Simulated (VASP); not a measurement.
Ag2O (cuprite) is relaxed at rising pressure, each step from the one before. Symmetry mostly holds the structure type, and other phases were not tried. The k-mesh is the same at every pressure.

Input:

```yaml
crystal:
  lattice:
    - [4.63978, 0.00000, 0.00000]
    - [0.00000, 4.63978, 0.00000]
    - [0.00000, 0.00000, 4.63978]
  atoms:
    - { symbol: Ag, position: [0.75000, 0.25000, 0.75000] }
    - { symbol: Ag, position: [0.25000, 0.75000, 0.75000] }
    - { symbol: Ag, position: [0.75000, 0.75000, 0.25000] }
    - { symbol: Ag, position: [0.25000, 0.25000, 0.25000] }
    - { symbol: O, position: [0.00000, 0.00000, 0.00000] }
    - { symbol: O, position: [0.50000, 0.50000, 0.50000] }
```

The numbers are results of LDA (Ceperley-Alder, Perdew-Zunger), VASP's LDA PAW potentials (set 64) (plane waves; VASP 6.6.1), not measurements. Settings: 620 eV cut-off, 5×5×5 Γ-centred mesh, Gaussian smearing of 0.050 eV, potentials Ag O.

| P (GPa) | V (Å³/atom) | H − H(0) (eV/atom) | space group | gap on the mesh (eV) | k-mesh |
|---|---|---|---|---|---|
| 0 | 16.65 | 0.000 | Pn-3m | 0.11 | 5×5×5 |
| 5 | 15.92 | 0.508 | Pn-3m | 0.21 | 5×5×5 |
| 10 | 15.37 | 0.997 | Pn-3m | 0.29 | 5×5×5 |
| 20 | … | … | Pn-3m | 0.45 | 5×5×5 |
| 30 | … | … | Pn-3m | 0.58 | 5×5×5 |
| 45 | 13.11 | 4.075 | Pn-3m | 0.51 | 5×5×5 |

Problem. Complete the blanks.

Solution. 
- 20, V (Å³/atom): 14.50
- 20, H − H(0) (eV/atom): 1.929
- 30, V (Å³/atom): 13.86
- 30, H − H(0) (eV/atom): 2.814

Pressures at which the relaxation failed are left out.

The compound is Ag2O in the cuprite structure.
